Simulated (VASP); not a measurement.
Output of a VASP run:

**OUTCAR**
```
 ion  position               nearest neighbor table
   1  0.125  0.000  0.676-   4 1.55   2 1.55   2 1.55
   2  0.375  0.500  0.676-   3 1.55   1 1.55   1 1.55
   3  0.625  0.500  0.626-   2 1.55   6 1.55   4 1.55   4 1.55
   4  0.875  0.000  0.626-   1 1.55   5 1.55   3 1.55   3 1.55
   5  0.125  0.000  0.575-   4 1.55   8 1.55   6 1.55   6 1.55
   6  0.375  0.500  0.575-   3 1.55   7 1.55   5 1.55   5 1.55
   7  0.625  0.500  0.525-  10 1.55   6 1.55   8 1.55   8 1.55
   8  0.875  0.000  0.525-   9 1.55   5 1.55   7 1.55   7 1.55
   9  0.125  0.000  0.475-   8 1.55  12 1.55  10 1.55  10 1.55
  10  0.375  0.500  0.475-   7 1.55  11 1.55   9 1.55   9 1.55
  11  0.625  0.500  0.425-  10 1.55  14 1.55  12 1.55  12 1.55
  12  0.875  0.000  0.425-   9 1.55  13 1.55  11 1.55  11 1.55
  13  0.125  0.000  0.374-  12 1.55  16 1.55  14 1.55  14 1.55
  14  0.375  0.500  0.374-  11 1.55  15 1.55  13 1.55  13 1.55
  15  0.625  0.500  0.324-  14 1.55  16 1.55  16 1.55
  16  0.875  0.000  0.324-  13 1.55  15 1.55  15 1.55
  LATTYP: Found a simple orthorhombic cell.
 ALAT       =     2.5266662624
 B/A-ratio  =     1.4142134998
 C/A-ratio  =     9.9470710675
 Subroutine PRICEL returns:
 Original cell was already a primitive cell.
 Subroutine GETGRP returns: Found  8 space group operations
The static configuration has the point symmetry C_2h.
 The point group associated with its full space group is D_2h.
The dynamic configuration has the point symmetry C_2h.
 Subroutine INISYM returns: Found  8 space group operations
 Subroutine IBZKPT returns following result:
 Found     30 irreducible k-points:

 Following reciprocal coordinates:
            Coordinates               Weight
  0.000000  0.000000  0.000000      1.000000
  0.125000  0.000000  0.000000      2.000000
  0.250000  0.000000  0.000000      2.000000
  0.375000  0.000000  0.000000      2.000000
  0.500000  0.000000  0.000000      1.000000
  0.000000  0.090909  0.000000      2.000000
  0.125000  0.090909  0.000000      4.000000
  0.250000  0.090909  0.000000      4.000000
  0.375000  0.090909  0.000000      4.000000
  0.500000  0.090909  0.000000      2.000000
  0.000000  0.181818  0.000000      2.000000
  0.125000  0.181818  0.000000      4.000000
  0.250000  0.181818  0.000000      4.000000
  0.375000  0.181818  0.000000      4.000000
  0.500000  0.181818  0.000000      2.000000
  0.000000  0.272727  0.000000      2.000000
  0.125000  0.272727  0.000000      4.000000
  0.250000  0.272727  0.000000      4.000000
  0.375000  0.272727  0.000000      4.000000
  0.500000  0.272727  0.000000      2.000000
  0.000000  0.363636  0.000000      2.000000
  0.125000  0.363636  0.000000      4.000000
  0.250000  0.363636  0.000000      4.000000
  0.375000  0.363636  0.000000      4.000000
  0.500000  0.363636  0.000000      2.000000
  0.000000  0.454545  0.000000      2.000000
  0.125000  0.454545  0.000000      4.000000
  0.250000  0.454545  0.000000      4.000000
  0.375000  0.454545  0.000000      4.000000
  0.500000  0.454545  0.000000      2.000000
   k-points           NKPTS =     30   k-points in BZ     NKDIM =     30   number of bands    NBANDS=     41
   number of dos      NEDOS =    301   number of ions     NIONS =     16
   total plane-waves  NPLWV =  39200
   dimension x,y,z NGX =    20 NGY =   14 NGZ =  140
   dimension x,y,z NGXF=    40 NGYF=   28 NGZF=  280
   ions per type =              16
   PREC   = normal    normal or accurate (medium, high low for compatibility)
   ISTART =      0    job   : 0-new  1-cont  2-samecut
   ICHARG =      2    charge: 1-file 2-atom 10-const
   ISPIN  =      1    spin polarized calculation?
   LNONCOLLINEAR =      F non collinear calculations
   LSORBIT =      F    spin-orbit coupling
   INIWAV =      1    electr: 0-lowe 1-rand  2-diag
   ENCUT  =  450.0 eV  33.07 Ry    5.75 a.u.   6.18  4.37 43.47*2*pi/ulx,y,z
   NELM   =    100;   NELMIN=  4; NELMDL= -5     # of ELM steps
   EDIFF  = 0.1E-04   stopping-criterion for ELM
   LREAL  =      F    real-space projection
...
```

File OSZICAR:
```
...
DAV:   5    -0.139691237156E+03   -0.58530E-05   -0.61216E-05  2817   0.538E-02
  13 F= -.13969124E+03 E0= -.13969088E+03  d E =-.183040E-01
       N       E                     dE             d eps       ncg     rms          rms(c)
DAV:   1    -0.139691685014E+03   -0.45371E-03   -0.74888E-01  2462   0.462E+00    0.168E-01
DAV:   2    -0.139692418693E+03   -0.73368E-03   -0.11522E-02  3112   0.537E-01    0.113E-01
DAV:   3    -0.139692286487E+03    0.13221E-03   -0.35288E-04  3082   0.136E-01    0.600E-02
DAV:   4    -0.139692285615E+03    0.87167E-06   -0.20701E-04  3004   0.774E-02    0.147E-02
DAV:   5    -0.139692288118E+03   -0.25031E-05   -0.14377E-05  1891   0.264E-02
  14 F= -.13969229E+03 E0= -.13969196E+03  d E =-.193549E-01
       N       E                     dE             d eps       ncg     rms          rms(c)
DAV:   1    -0.139696497011E+03   -0.42114E-02   -0.63564E-01  2462   0.420E+00    0.135E-01
DAV:   2    -0.139697191835E+03   -0.69482E-03   -0.97371E-03  3208   0.483E-01    0.100E-01
DAV:   3    -0.139697095737E+03    0.96099E-04   -0.22964E-04  3084   0.106E-01    0.616E-02
DAV:   4    -0.139697082371E+03    0.13365E-04   -0.15894E-04  3019   0.700E-02    0.154E-02
DAV:   5    -0.139697085613E+03   -0.32416E-05   -0.18315E-05  2089   0.261E-02
  15 F= -.13969709E+03 E0= -.13969674E+03  d E =-.479749E-02
       N       E                     dE             d eps       ncg     rms          rms(c)
DAV:   1    -0.139697967455E+03   -0.88508E-03   -0.27480E-01  2462   0.276E+00    0.889E-02
DAV:   2    -0.139698269830E+03   -0.30237E-03   -0.42110E-03  3216   0.318E-01    0.658E-02
DAV:   3    -0.139698229815E+03    0.40015E-04   -0.98307E-05  3110   0.693E-02    0.410E-02
DAV:   4    -0.139698225097E+03    0.47176E-05   -0.68269E-05  2901   0.463E-02
  16 F= -.13969823E+03 E0= -.13969786E+03  d E =-.593698E-02
       N       E                     dE             d eps       ncg     rms          rms(c)
DAV:   1    -0.139698252819E+03   -0.23004E-04   -0.70387E-03  2490   0.442E-01    0.165E-02
DAV:   2    -0.139698261348E+03   -0.85291E-05   -0.10975E-04  3261   0.514E-02    0.120E-02
DAV:   3    -0.139698260648E+03    0.69982E-06   -0.23443E-06  1820   0.114E-02    0.710E-03
DAV:   4    -0.139698260982E+03   -0.33373E-06   -0.21762E-06  1749   0.876E-03
  17 F= -.13969826E+03 E0= -.13969789E+03  d E =-.597286E-02
       N       E                     dE             d eps       ncg     rms          rms(c)
DAV:   1    -0.139698261723E+03   -0.10748E-05   -0.12601E-03  2506   0.187E-01    0.620E-03
DAV:   2    -0.139698263219E+03   -0.14958E-05   -0.18358E-05  2115   0.223E-02    0.420E-03
DAV:   3    -0.139698263325E+03   -0.10569E-06   -0.22328E-06  1757   0.816E-03    0.253E-03
DAV:   4    -0.139698263464E+03   -0.13919E-06   -0.66252E-07  1690   0.451E-03
  18 F= -.13969826E+03 E0= -.13969789E+03  d E =-.597535E-02
       N       E                     dE             d eps       ncg     rms          rms(c)
DAV:   1    -0.139698551002E+03   -0.28768E-03   -0.15972E-02  2516   0.698E-01    0.244E-02
DAV:   2    -0.139698578763E+03   -0.27761E-04   -0.34676E-04  3184   0.952E-02    0.170E-02
DAV:   3    -0.139698575447E+03    0.33157E-05   -0.97546E-06  2005   0.214E-02    0.957E-03
DAV:   4    -0.139698575461E+03   -0.14255E-07   -0.93163E-06  1827   0.179E-02
  19 F= -.13969858E+03 E0= -.13969821E+03  d E =-.311997E-03
```

File OUTCAR:
```
------------------------ aborting loop because EDIFF is reached ----------------------------------------
  FORCE on cell =-STRESS in cart. coord.  units (eV):
  Direction    XX          YY          ZZ          XY          YZ          ZX
  --------------------------------------------------------------------------------------
  Total       16.0759497     -4.3139325     -0.7813817      0.0000000      0.0000000      0.0000000
  in kB      113.5098049    -30.4600128     -5.5172157      0.0000000      0.0000000      0.0000000
  external PRESSURE =      25.8441921 kB  Pullay stress =       0.0000000 kB
  volume of cell :      226.91
      direct lattice vectors                 reciprocal lattice vectors
     3.573245538  0.000000000  0.000000000     0.279857622  0.000000000  0.000000000
     0.000000000  2.526666262  0.000000000     0.000000000  0.395778427  0.000000000
     0.000000000  0.000000000 25.132928876     0.000000000  0.000000000  0.039788439
 POSITION                                       TOTAL-FORCE (eV/Angst)
 -----------------------------------------------------------------------------------
      0.55374      0.00000     16.81755        -0.016809      0.000000     -0.004935
      1.23288      1.26333     16.81755         0.016809      0.000000     -0.004935
      2.26823      1.26333     15.75933        -0.015097     -0.000000     -0.023865
      3.09164      0.00000     15.75933         0.015097      0.000000     -0.023865
      0.44952      0.00000     14.45899         0.008006      0.000000      0.013782
      1.33710      1.26333     14.45899        -0.008006     -0.000000      0.013782
      2.23520      1.26333     13.19998        -0.006733      0.000000      0.021920
      3.12466      0.00000     13.19998         0.006733     -0.000000      0.021920
      0.44858      0.00000     11.93295        -0.006733     -0.000000     -0.021920
      1.33804      1.26333     11.93295         0.006733     -0.000000     -0.021920
      2.23614      1.26333     10.67394         0.008006      0.000000     -0.013782
      3.12373      0.00000     10.67394        -0.008006     -0.000000     -0.013782
      0.48161      0.00000      9.37360        -0.015097     -0.000000      0.023865
      1.30502      1.26333      9.37360         0.015097     -0.000000      0.023865
      2.34036      1.26333      8.31538        -0.016809     -0.000000      0.004935
      3.01951      0.00000      8.31538         0.016809     -0.000000      0.004935
 -----------------------------------------------------------------------------------
    total drift:                               -0.000000     -0.000000      0.000000
  FREE ENERGIE OF THE ION-ELECTRON SYSTEM (eV)
  ---------------------------------------------------
  free  energy   TOTEN  =      -139.6985754611 eV

  energy  without entropy=     -139.6974719092  energy(sigma->0) =     -139.69820761

 reached required accuracy - stopping structural energy minimisation
```
(Selected blocks of OUTCAR.)

### POSCAR
```
C(110) slab
1
    3.5732455379     0.0000000000     0.0000000000
    0.0000000000     2.5266662624    -0.0000000000
   -0.0000000000    -0.0000000000    25.1329288760
C
16
Direct
  0.1250000000   0.0000000000   0.6759310000
  0.3750000000   0.5000000000   0.6759310000
  0.6250000000   0.5000000000   0.6256650000
  0.8750000000   0.0000000000   0.6256650000
  0.1250000000   0.0000000000   0.5753990000
  0.3750000000   0.5000000000   0.5753990000
  0.6250000000   0.5000000000   0.5251330000
  0.8750000000   0.0000000000   0.5251330000
  0.1250000000   0.0000000000   0.4748670000
  0.3750000000   0.5000000000   0.4748670000
  0.6250000000   0.5000000000   0.4246010000
  0.8750000000   0.0000000000   0.4246010000
  0.1250000000   0.0000000000   0.3743350000
  0.3750000000   0.5000000000   0.3743350000
  0.6250000000   0.5000000000   0.3240690000
  0.8750000000   0.0000000000   0.3240690000
```

Write an INCAR and KPOINTS that could have produced this output.

Several could match; the one computed here: the input of the run itself, PBE GGA, plane waves, VASP's PBE PAW potentials (set 64).

**KPOINTS**
```
Regular mesh
0
gamma
 8 11 1
0 0 0
```

INCAR:
```
! general
SYSTEM  =  C(110) slab
PREC    =  Normal
ENCUT   =  450
LREAL   =  .False.
LASPH   =  .True.

! electronic loop
EDIFF   =  1E-5
NELM    =  100
NELMIN  =  4
ALGO    =  Normal

! smearing
ISMEAR  =  1
SIGMA   =  0.1

! functional
GGA     =  PE

! ions
IBRION  =  2
NSW     =  50
ISIF    =  2
EDIFFG  =  -0.03

! output
LWAVE   =  .True.
LCHARG  =  .False.

! other
LDIPOL  =  .True.
IDIPOL  =  3
DIPOL   =  0.5 0.5 0.5
```

POTCAR, in this order: C (PBE.64 set). Program: vasp_std.

At this cut-off the stress carries a Pulay error, which pulls relaxed volumes low.

The cell is a thin slab with vacuum, built from C (diamond): (110) face.
